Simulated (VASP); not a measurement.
Given:

```xyz
3
Lattice="0.0000 3.1415 3.1415 3.1415 0.0000 3.1415 3.1415 3.1415 0.0000" Properties=species:S:1:pos:R:3 pbc="T T T"
Ba     3.1415     6.2830     3.1415
F      1.5708     1.5708     1.5708
F      4.7123     4.7123     4.7123
```

Computed with PBE GGA, VASP's PBE PAW potentials (set 64) (plane waves; VASP 6.6.1). Numerical set-up: 600 eV cut-off, 8×8×8 Γ-centred mesh, Gaussian smearing of 0.050 eV, potentials Ba_sv F.

Energy and stress use the plane-wave basis of the starting cell.

**Question.** The ions, cell shape and volume at an external pressure of 30.0 GPa are relaxed. Which structure does the run end with?

**Answer.** 
```xyz
3
Lattice="0.0000 2.8586 2.8586 2.8586 0.0000 2.8586 2.8586 2.8586 0.0000" Properties=species:S:1:pos:R:3 pbc="T T T"
Ba     0.0000     0.0000     0.0000
F      1.4293     1.4293     1.4293
F      4.2878     4.2878     4.2878
```
Space group Fm-3m (225), at a tolerance of 0.03 Å.

**Question.** How do energy and volume change from the first to the last step?

**Answer.** The energy (σ→0) changes by +360.1 meV/atom and the volume by -24.7 %, in 5 ionic steps.

The compound is BaF2 in the fluorite structure. This run relaxes it under an external pressure of 30 GPa. Symmetry was kept, so distortions that lower it aren't found. Fluorite isn't the stable phase at this pressure: real BaF2 transforms to denser structures (first the cotunnite type) well below it, which this relaxation can't reach.
